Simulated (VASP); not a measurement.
Input:

```
Bi2Se3
1.0
    4.18850     0.00000     0.00000
   -2.09425     3.62735     0.00000
    0.00000     0.00000    24.62980
Bi Se
2 3
Direct
  0.33333   0.66667   0.41556
  0.00000   0.00000   0.58444
  0.00000   0.00000   0.34858
  0.66667   0.33333   0.50000
  0.33333   0.66667   0.65142
```

The numbers are results of PBE GGA, VASP's PBE PAW potentials (set 64) (plane waves; VASP), not measurements. Run with PREC = Normal, EDIFF = 1E-5, 400 eV cut-off, 12×12×1 Γ-centred mesh, Gaussian smearing of 0.050 eV, potentials Bi_d Se.

**Question.** The ions and cell shape at fixed volume are relaxed. What does this cell relax into?

**Answer.** 
```
Bi2Se3
1.0
    4.18887     0.00000     0.00000
   -2.09443     3.62766     0.00000
    0.00000     0.00000    24.62554
Bi Se
2 3
Direct
  0.33333   0.66667   0.42083
  0.00000   0.00000   0.57917
  0.00000   0.00000   0.35746
  0.66667   0.33333   0.50000
  0.33333   0.66667   0.64254
```

**Question.** How much energy does the relaxation gain?

**Answer.** The energy (σ→0) changes by -24.6 meV/atom, in 9 ionic steps.

The cell is a sheet with vacuum, built from Bi2Se3 (tetradymite).
